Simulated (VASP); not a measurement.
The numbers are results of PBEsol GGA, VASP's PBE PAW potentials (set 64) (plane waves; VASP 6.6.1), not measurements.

The input files of a VASP run:

**KPOINTS**
```
Automatic mesh
0
Gamma
12 12 12
0 0 0
```

**INCAR**
```
SYSTEM  =  InTe
PREC  =  Accurate; ENCUT  =  400; LREAL  =  .False.
LASPH  =  .True.
EDIFF  =  1E-7; NELM  =  100; ALGO  =  Normal
LMAXMIX  =  4
ISMEAR  =  -5
GGA  =  PS
ISIF  =  2
LWAVE  =  .False.; LCHARG  =  .True.; LORBIT  =  11
NEDOS  =  601
```

### POSCAR
```
InTe
1
    0.0000000000     3.0813246343     3.0813246343
    3.0813246343     0.0000000000     3.0813246343
    3.0813246343     3.0813246343     0.0000000000
In Te
1 1
Direct
  0.0000000000   0.0000000000   0.0000000000
  0.5000000000   0.5000000000   0.5000000000
```

POTCAR, in this order: In_d Te (PBE.64 set). Program: vasp_std.

What will the output report for the number of irreducible k-points (NKPTS), number of bands (NBANDS), largest plane-wave count, number of space-group operations, FFT grid (NGX, NGY, NGZ)?

```
Property                                       Value
--------------------------------------  ------------
number of irreducible k-points (NKPTS)            72
number of bands (NBANDS)                          13
largest plane-wave count                        1074
number of space-group operations                  48
FFT grid (NGX, NGY, NGZ)                28 × 28 × 28
```

The structure comes from a computed database's InTe entry (Fm-3m); how it stands against other phases isn't given here. It was relaxed first. The electron count is odd and the run is not spin-polarised, which forces a metal.
